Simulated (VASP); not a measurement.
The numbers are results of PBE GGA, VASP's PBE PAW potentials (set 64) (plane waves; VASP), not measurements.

VASP input:

**KPOINTS**
```
Automatic mesh
0
Gamma
14 14 14
0 0 0
```

File POSCAR:
```
TiN
1
    0.0000000000     2.2093698675     2.1243941033
    2.1243941033     0.0000000000     2.1243941033
    2.1243941033     2.2093698675     0.0000000000
Ti N
1 1
Direct
  0.0000000000   0.0000000000   0.0000000000
  0.5000000000   0.5000000000   0.5000000000
```

**INCAR**
```
ALGO = Normal
EDIFF = 1E-7
EDIFFG = -0.01
ENCUT = 600
GGA = PE
IBRION = 2
ISIF = 2
ISMEAR = 1
LASPH = .TRUE.
LCHARG = .FALSE.
LMAXMIX = 4
LREAL = .FALSE.
LWAVE = .FALSE.
NELM = 100
NSW = 30
PREC = Accurate
SIGMA = 0.1
SYSTEM = TiN
```

POTCAR, in this order: Ti_sv N (PBE.64 set). Program: vasp_std.

Q: What will the output report for the number of irreducible k-points (NKPTS), number of bands (NBANDS), largest plane-wave count, number of space-group operations, FFT grid (NGX, NGY, NGZ)?

A: 
- number of irreducible k-points (NKPTS): 244
- number of bands (NBANDS): 12
- largest plane-wave count: 682
- number of space-group operations: 16
- FFT grid (NGX, NGY, NGZ): 24 × 24 × 24

The compound is TiN in the rock salt structure. This cell was strained or had an atom moved on purpose. The electron count is odd and the run is not spin-polarised, which forces a metal.
